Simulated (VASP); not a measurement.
VASP runs on MoS₂ (space group P6_3/mmc) share one base input (PBE GGA, plane waves, VASP's PBE PAW potentials (set 64)) and change the settings named in each case.

File KPOINTS:
```
Automatic mesh
0
gamma
  8 8 2
```

POSCAR:
```
MoS2
1
    3.1503900000     0.0000000000     0.0000000000
   -1.5751950000     2.7283180000     0.0000000000
    0.0000000000     0.0000000000    13.0334280000
Mo S
2 4
Direct
  0.0000000000   0.0000000000   0.2500000000
  0.0000000000   0.0000000000   0.7500000000
  0.3333330000   0.6666670000   0.3677400000
  0.6666670000   0.3333330000   0.6322600000
  0.6666670000   0.3333330000   0.8677400000
  0.3333330000   0.6666670000   0.1322600000
```

INCAR:
```
LASPH  =  .TRUE.   # aspherical one-centre terms
GGA  =  PE
ISMEAR  =  0   # Gaussian
ENCUT  =  300
NELM  =  100
ALGO  =  Normal   # blocked Davidson
LWAVE  =  .FALSE.
PREC  =  Accurate
LCHARG  =  .FALSE.
SIGMA  =  0.01
ISIF  =  2   # forces and stress, cell fixed
EDIFF  =  1E-6   # SCF stop (eV)
SYSTEM  =  MoS2
LREAL  =  .FALSE.
LMAXMIX  =  4
```

POTCAR, in this order: Mo_sv S (PBE.64 set). Program: vasp_std.

```csv
change,E(σ→0) (eV/atom),pressure (GPa),largest force (eV/Å)
base run,-7.2620,5.71,0.725
GGA = PS,-7.8086,1.22,0.426
"GGA_COMPAT = .FALSE., LNONCOLLINEAR = .TRUE., LSORBIT = .TRUE., MAGMOM = 0.0 0.0 0.0 0.0 0.0 0.0 0.0 0.0 0.0 0.0 0.0 0.0 0.0 0.0 0.0 0.0 0.0 0.0, program vasp_ncl",-7.2946,(withheld),(withheld)
KPOINTS 2×2×1 Γ-centred mesh,-6.9726,8.11,1.191
"LDAU = .TRUE., LDAUJ = 0 0, LDAUL = 2 -1, LDAUTYPE = 2, LDAUU = 2.0 0",-6.4608,6.86,0.862
```

Task: Complete the blanks.

Result: 
- GGA_COMPAT = .FALSE., LNONCOLLINEAR = .TRUE., LSORBIT = .TRUE., MAGMOM = 0.0 0.0 0.0 0.0 0.0 0.0 0.0 0.0 0.0 0.0 0.0 0.0 0.0 0.0 0.0 0.0 0.0 0.0, program vasp_ncl, pressure (GPa): 5.73
- GGA_COMPAT = .FALSE., LNONCOLLINEAR = .TRUE., LSORBIT = .TRUE., MAGMOM = 0.0 0.0 0.0 0.0 0.0 0.0 0.0 0.0 0.0 0.0 0.0 0.0 0.0 0.0 0.0 0.0 0.0 0.0, program vasp_ncl, largest force (eV/Å): 0.727

Energies of different potentials or functionals have different zeros.  At 300 eV the pressure can carry a Pulay error.

Left out are runs that ran out of time, are held back, or changed the cell or the kind of run, fixed moments of cells without a moment, rows past the twelfth, gaps on odd meshes, pressures of charged cells and columns that move by less than the noise.

The structure comes from a computed database's MoS2 entry; how it stands against other phases isn't given here. The cell was not relaxed at this level, forces remain on its atoms, its lattice was scaled by up to 2.5 %.
